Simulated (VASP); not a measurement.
Computed with PBE GGA, VASP's PBE PAW potentials (set 64) (plane waves; VASP).

Input for VASP

**POSCAR**
```
MgS(110) slab
1.0
  3.6929481051   0.0000000000   0.0000000000
  0.0000000000   5.2226176678   0.0000000000
  0.0000000000   0.0000000000  26.1440885922
Mg S
6 6
Direct
  0.0000000000   0.0000000000   0.3234330000
  0.5000000000   0.5000000000   0.3940600000
  0.0000000000   0.0000000000   0.4646870000
  0.5000000000   0.5000000000   0.5353130000
  0.0000000000   0.0000000000   0.6059400000
  0.5000000000   0.5000000000   0.6765670000
  0.5000000000   0.0000000000   0.3940600000
  0.0000000000   0.5000000000   0.3234330000
  0.5000000000   0.0000000000   0.5353130000
  0.0000000000   0.5000000000   0.4646870000
  0.5000000000   0.0000000000   0.6765670000
  0.0000000000   0.5000000000   0.6059400000
```

INCAR:
```
ISIF=2
IBRION=2   ! conjugate gradients
LASPH=.TRUE.
ENCUT=400
NSW=50   ! most ionic steps
SIGMA=0.05
NELMIN=4
GGA=PE   ! PBE
PREC=Normal
IDIPOL=3
EDIFFG=-0.03   ! ionic stop
ISMEAR=0
NELM=100
DIPOL=0.5 0.5 0.5
LREAL=.FALSE.   ! projection in real space or not
LCHARG=.FALSE.
ALGO=Normal
SYSTEM=MgS(110) slab
LWAVE=.TRUE.
EDIFF=1E-5
LDIPOL=.TRUE.
```

File KPOINTS:
```
Automatic mesh
0
Gamma
6 4 1
0 0 0
```

POTCAR, in this order: Mg S (PBE.64 set). Program: vasp_std.

Question: Estimate the energy per atom (σ→0), band gap (on the k-mesh).

Answer: 
| Property | Value |
|---|---|
| energy per atom (σ→0) | -4.073 eV/atom |
| band gap (on the k-mesh) | 1.77 eV |

**OSZICAR**
```
...
DAV:   4    -0.488758892395E+02    0.13375E-05   -0.74792E-06   554   0.133E-02
   8 F= -.48875889E+02 E0= -.48875889E+02  d E =-.546783E-01
       N       E                     dE             d eps       ncg     rms          rms(c)
DAV:   1    -0.488768420866E+02   -0.95151E-03   -0.19851E-02   772   0.646E-01    0.106E-01
DAV:   2    -0.488769682590E+02   -0.12617E-03   -0.17462E-03   928   0.190E-01    0.503E-02
DAV:   3    -0.488769589256E+02    0.93334E-05   -0.58103E-05   905   0.389E-02    0.304E-02
DAV:   4    -0.488769531117E+02    0.58139E-05   -0.20083E-05   605   0.203E-02
   9 F= -.48876953E+02 E0= -.48876953E+02  d E =-.106387E-02
```

The cell is a thin slab with vacuum, built from MgS (rock salt): (110) face.
